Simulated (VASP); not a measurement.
Computed with r2SCAN meta-GGA, VASP's PBE PAW potentials (set 64) (plane waves; VASP).

Input for VASP

POSCAR:
```
GeSe
1
   11.2120893847     0.0000000000     0.0000000000
    0.0000000000     3.8147413017    -0.0000000000
    0.0000000000     0.0000000000     4.5754471056
Ge Se
4 4
Direct
  0.1288398593   0.2500000000   0.1151430262
  0.8711601407   0.7500000000   0.8848569738
  0.3711601407   0.7500000000   0.6151430262
  0.6288398593   0.2500000000   0.3848569738
  0.8503791354   0.2500000000   0.5129937309
  0.1496208646   0.7500000000   0.4870062691
  0.6496208646   0.7500000000   0.0129937309
  0.3503791354   0.2500000000   0.9870062691
```

File KPOINTS:
```
kpoints
0
gamma
2 5 5
0 0 0
```

**INCAR**
```
NELM = 100
LCHARG = .False.
SIGMA = 0.05
LASPH = .True.   ! aspherical one-centre terms
ISMEAR = 0
LMAXMIX = 4
LREAL = .False.
NSW = 60
LWAVE = .False.
EDIFF = 1E-6   ! SCF stop (eV)
IBRION = 2
LMIXTAU = .True.
PREC = Accurate
SYSTEM = GeSe
EDIFFG = -0.02
ISIF = 3   ! ions, shape and volume
METAGGA = R2SCAN
ALGO = Normal   ! blocked Davidson
ENCUT = 400   ! plane-wave cut-off (eV)
```

POTCAR, in this order: Ge_d Se (PBE.64 set). Program: vasp_std.

Output

File OUTCAR:
```
 ion  position               nearest neighbor table
   1  0.129  0.250  0.115-   8 2.55   6 2.57   6 2.57
   2  0.871  0.750  0.885-   7 2.55   5 2.57   5 2.57
   3  0.371  0.750  0.615-   6 2.55   8 2.57   8 2.57
   4  0.629  0.250  0.385-   5 2.55   7 2.57   7 2.57
   5  0.850  0.250  0.513-   4 2.55   2 2.57   2 2.57
   6  0.150  0.750  0.487-   3 2.55   1 2.57   1 2.57
   7  0.650  0.750  0.013-   2 2.55   4 2.57   4 2.57
   8  0.350  0.250  0.987-   1 2.55   3 2.57   3 2.57
  LATTYP: Found a simple orthorhombic cell.
 ALAT       =     3.8147413017
 B/A-ratio  =     1.1994121603
 C/A-ratio  =     2.9391480307
 Subroutine PRICEL returns:
 Original cell was already a primitive cell.
 Subroutine GETGRP returns: Found  8 space group operations
The static configuration has the point symmetry S_2 .
 The point group associated with its full space group is D_2h.
The dynamic configuration has the point symmetry S_2 .
 Subroutine INISYM returns: Found  8 space group operations
 Subroutine IBZKPT returns following result:
 Found     18 irreducible k-points:

 Following reciprocal coordinates:
            Coordinates               Weight
  0.000000  0.000000  0.000000      1.000000
  0.500000  0.000000  0.000000      1.000000
  0.000000  0.200000  0.000000      2.000000
  0.500000  0.200000  0.000000      2.000000
  0.000000  0.400000  0.000000      2.000000
  0.500000  0.400000  0.000000      2.000000
  0.000000  0.000000  0.200000      2.000000
  0.500000  0.000000  0.200000      2.000000
  0.000000  0.200000  0.200000      4.000000
  0.500000  0.200000  0.200000      4.000000
  0.000000  0.400000  0.200000      4.000000
  0.500000  0.400000  0.200000      4.000000
  0.000000  0.000000  0.400000      2.000000
  0.500000  0.000000  0.400000      2.000000
  0.000000  0.200000  0.400000      4.000000
...
```

### OSZICAR
```
       N       E                     dE             d eps       ncg     rms          rms(c)
DAV:   1     0.759805459013E+03    0.75981E+03   -0.32880E+04  2216   0.310E+03
DAV:   2     0.382435249895E+02   -0.72156E+03   -0.69430E+03  1736   0.905E+02
DAV:   3    -0.113276987129E+03   -0.15152E+03   -0.14626E+03  2048   0.215E+02
DAV:   4    -0.124195949857E+03   -0.10919E+02   -0.10806E+02  2056   0.661E+01
DAV:   5    -0.124495672317E+03   -0.29972E+00   -0.29907E+00  2008   0.115E+01    0.742E+00
DAV:   6    -0.121499713994E+03    0.29960E+01   -0.16871E+00  2344   0.102E+01    0.515E+00
DAV:   7    -0.112921003729E+03    0.85787E+01   -0.22295E+00  1928   0.577E+00    0.144E+00
DAV:   8    -0.114270773803E+03   -0.13498E+01   -0.12201E+00  1816   0.519E+00    0.540E-01
DAV:   9    -0.113463022720E+03    0.80775E+00   -0.35752E-01  1904   0.281E+00    0.368E-01
DAV:  10    -0.114172949707E+03   -0.70993E+00   -0.20198E-01  1784   0.191E+00    0.193E-01
DAV:  11    -0.114304448100E+03   -0.13150E+00   -0.58411E-02  1928   0.120E+00    0.143E-01
DAV:  12    -0.114302447574E+03    0.20005E-02   -0.98750E-03  2072   0.634E-01    0.106E-01
DAV:  13    -0.114307664247E+03   -0.52167E-02   -0.55435E-03  1960   0.398E-01    0.299E-02
DAV:  14    -0.114309492872E+03   -0.18286E-02   -0.74794E-04  1992   0.144E-01    0.267E-02
DAV:  15    -0.114309568061E+03   -0.75189E-04   -0.16477E-04  1984   0.745E-02    0.200E-02
DAV:  16    -0.114309657108E+03   -0.89047E-04   -0.13617E-04  1888   0.811E-02    0.556E-03
DAV:  17    -0.114309723469E+03   -0.66361E-04   -0.35789E-05  1664   0.339E-02    0.552E-03
DAV:  18    -0.114309705696E+03    0.17772E-04   -0.81052E-06  1640   0.145E-02    0.410E-03
DAV:  19    -0.114309720343E+03   -0.14647E-04   -0.41050E-06  1552   0.111E-02    0.129E-03
DAV:  20    -0.114309722004E+03   -0.16605E-05   -0.12718E-06  1112   0.890E-03    0.737E-04
DAV:  21    -0.114309722393E+03   -0.38957E-06   -0.58059E-07  1040   0.540E-03
   1 F= -.11430972E+03 E0= -.11430972E+03  d E =-.114310E+03
       N       E                     dE             d eps       ncg     rms          rms(c)
DAV:   1    -0.114310578994E+03   -0.85699E-03   -0.24585E-02  2264   0.103E+00    0.154E-01
DAV:   2    -0.114310189550E+03    0.38944E-03   -0.15984E-03  2336   0.524E-01    0.920E-02
DAV:   3    -0.114309946466E+03    0.24308E-03   -0.44367E-04  2280   0.251E-01    0.157E-02
DAV:   4    -0.114309968996E+03   -0.22530E-04   -0.20574E-04  1912   0.138E-01    0.100E-02
DAV:   5    -0.114309969318E+03   -0.32222E-06   -0.21619E-05  1880   0.422E-02    0.512E-03
DAV:   6    -0.114309971332E+03   -0.20139E-05   -0.11391E-05  1520   0.201E-02    0.158E-03
DAV:   7    -0.114309975749E+03   -0.44164E-05   -0.42559E-06  1384   0.130E-02    0.949E-04
DAV:   8    -0.114309976204E+03   -0.45498E-06   -0.45011E-07   984   0.531E-03
   2 F= -.11430998E+03 E0= -.11430998E+03  d E =-.253810E-03
       N       E                     dE             d eps       ncg     rms          rms(c)
DAV:   1    -0.114313091364E+03   -0.31156E-02   -0.11863E-01  2256   0.227E+00    0.338E-01
DAV:   2    -0.114311228417E+03    0.18629E-02   -0.78314E-03  2328   0.115E+00    0.202E-01
DAV:   3    -0.114310068132E+03    0.11603E-02   -0.21281E-03  2296   0.554E-01    0.345E-02
DAV:   4    -0.114310182720E+03   -0.11459E-03   -0.10260E-03  1856   0.307E-01    0.221E-02
DAV:   5    -0.114310181623E+03    0.10970E-05   -0.10576E-04  1872   0.925E-02    0.114E-02
DAV:   6    -0.114310189891E+03   -0.82685E-05   -0.55450E-05  1800   0.444E-02    0.352E-03
DAV:   7    -0.114310210446E+03   -0.20555E-04   -0.20194E-05  1720   0.279E-02    0.204E-03
DAV:   8    -0.114310212341E+03   -0.18952E-05   -0.19833E-06  1368   0.958E-03    0.112E-03
DAV:   9    -0.114310212834E+03   -0.49224E-06   -0.22615E-07  1000   0.331E-03
   3 F= -.11431021E+03 E0= -.11431021E+03  d E =-.490440E-03
```

File OUTCAR:
```
------------------------ aborting loop because EDIFF is reached ----------------------------------------
  FORCE on cell =-STRESS in cart. coord.  units (eV):
  Direction    XX          YY          ZZ          XY          YZ          ZX
  --------------------------------------------------------------------------------------
  Total        0.0228004     -0.1259090      0.0225342      0.0000000     -0.0000000      0.0000000
  in kB        0.1862965     -1.0287725      0.1841213      0.0000000     -0.0000000      0.0000000
  external PRESSURE =      -0.2194516 kB  Pullay stress =       0.0000000 kB
  volume of cell :      196.09
      direct lattice vectors                 reciprocal lattice vectors
    11.193811354  0.000000000  0.000000000     0.089335077  0.000000000  0.000000000
     0.000000000  3.821784359 -0.000000000     0.000000000  0.261657882  0.000000000
     0.000000000 -0.000000000  4.583569225     0.000000000  0.000000000  0.218170590
 POSITION                                       TOTAL-FORCE (eV/Angst)
 -----------------------------------------------------------------------------------
      1.44185      0.95545      0.52954        -0.011655     -0.000000      0.002039
      9.75196      2.86634      4.05403         0.011655      0.000000     -0.002039
      4.15506      2.86634      2.82132         0.011655     -0.000000      0.002039
      7.03875      0.95545      1.76224        -0.011655      0.000000     -0.002039
      9.51951      0.95545      2.35523         0.005941     -0.000000      0.016091
      1.67430      2.86634      2.22834        -0.005941      0.000000     -0.016091
      7.27121      2.86634      0.06344        -0.005941     -0.000000      0.016091
      3.92260      0.95545      4.52013         0.005941      0.000000     -0.016091
 -----------------------------------------------------------------------------------
    total drift:                                0.000000      0.000000      0.000000
  FREE ENERGIE OF THE ION-ELECTRON SYSTEM (eV)
  ---------------------------------------------------
  free  energy   TOTEN  =      -114.3102128335 eV

  energy  without entropy=     -114.3102128335  energy(sigma->0) =     -114.31021283

 reached required accuracy - stopping structural energy minimisation
```
(Selected blocks of OUTCAR.)

CONTCAR:
```
GeSe
   1.00000000000000
    11.1938113543392266    0.0000000000000000    0.0000000000000000
     0.0000000000000000    3.8217843594430048   -0.0000000000000000
     0.0000000000000000   -0.0000000000000000    4.5835692251193079
  Ge              Se
     4     4
Direct
     0.1288074628705983    0.2500000000000000    0.1155299836830654
     0.8711925371294016    0.7500000000000000    0.8844700163169346
     0.3711925371294016    0.7500000000000000    0.6155299836830654
     0.6288074628705984    0.2500000000000000    0.3844700163169346
     0.8504260926589807    0.2500000000000000    0.5138415294937929
     0.1495739073410193    0.7500000000000000    0.4861584705062071
     0.6495739073410193    0.7500000000000000    0.0138415294937929
     0.3504260926589808    0.2500000000000000    0.9861584705062071
```

The structure comes from a computed database's GeSe entry (Pnma); how it stands against other phases isn't given here. This run relaxes it. Symmetry was kept, so distortions that lower it aren't found. The start is the result of an earlier pass.
